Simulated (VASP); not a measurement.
A convergence study with VASP on Pt (fcc): one setting is varied, all else stays as given below, so the limit is that of these other settings. The cell's lengths are 1 % over those of the tabulated start, which brings them close to PBE's own equilibrium, since PBE overestimates the lattice constant of Pt.

```yaml
crystal:
  lattice:
    - [0.00000, 1.97960, 1.97960]
    - [1.97960, 0.00000, 1.97960]
    - [1.97960, 1.97960, 0.00000]
  atoms:
    - { symbol: Pt, position: [0.00000, 0.00000, 0.00000] }
```

Method: PBE GGA, VASP's PBE PAW potentials (set 64) (plane waves; VASP). The tightest run used: 1000 eV cut-off, 18×18×18 Γ-centred mesh, first-order Methfessel-Paxton smearing of 0.10 eV, potentials Pt.

The reference is ENCUT = 1000, which took about 40 core-seconds. Times come from single runs on busy shared machines, so they are rough: good to a factor of about 2.

Problem. Of the settings ENCUT = 150; ENCUT = 200; ENCUT = 250; ENCUT = 300; ENCUT = 350; ENCUT = 400; ENCUT = 450; ENCUT = 500; ENCUT = 550; ENCUT = 600; ENCUT = 650; ENCUT = 700; ENCUT = 750; ENCUT = 800; ENCUT = 850; ENCUT = 1000, which is the lowest that keeps the difference from the reference in E (eV/atom) within 0.01 from there on, and what does it cost?

Solution. ENCUT = 250; its cost over the reference is about 1/7.
```json
[
 {"setting": "ENCUT = 150", "difference in E (eV/atom)": "0.3166", "cost over the reference": "about 1/8"},
 {"setting": "ENCUT = 200", "difference in E (eV/atom)": "0.0817", "cost over the reference": "about 1/7"},
 {"setting": "ENCUT = 250", "difference in E (eV/atom)": "0.0070", "cost over the reference": "about 1/7"},
 {"setting": "ENCUT = 300", "difference in E (eV/atom)": "0.0040", "cost over the reference": "about 1/5"},
 {"setting": "ENCUT = 350", "difference in E (eV/atom)": "0.0008", "cost over the reference": "about 1/4"},
 {"setting": "ENCUT = 400", "difference in E (eV/atom)": "0.0002", "cost over the reference": "about 1/4"},
 {"setting": "ENCUT = 450", "difference in E (eV/atom)": "0.0000", "cost over the reference": "about 1/3"},
 {"setting": "ENCUT = 500", "difference in E (eV/atom)": "0.0000", "cost over the reference": "about 1/3"},
 {"setting": "ENCUT = 550", "difference in E (eV/atom)": "0.0001", "cost over the reference": "about 1/2"},
 {"setting": "ENCUT = 600", "difference in E (eV/atom)": "0.0003", "cost over the reference": "about 1/2"},
 {"setting": "ENCUT = 650", "difference in E (eV/atom)": "0.0003", "cost over the reference": "within a factor of 2"},
 {"setting": "ENCUT = 700", "difference in E (eV/atom)": "0.0004", "cost over the reference": "within a factor of 2"},
 {"setting": "ENCUT = 750", "difference in E (eV/atom)": "0.0003", "cost over the reference": "within a factor of 2"},
 {"setting": "ENCUT = 800", "difference in E (eV/atom)": "0.0001", "cost over the reference": "within a factor of 2"},
 {"setting": "ENCUT = 850", "difference in E (eV/atom)": "0.0000", "cost over the reference": "within a factor of 2"},
 {"setting": "ENCUT = 1000", "difference in E (eV/atom)": "0.0000", "cost over the reference": "reference"}
]
```

Left out are rungs that failed or repeat a setting and relaxations that didn't move; long series are thinned to 24 rows.

The compound is Pt in the fcc structure. The cell was not relaxed at this level.
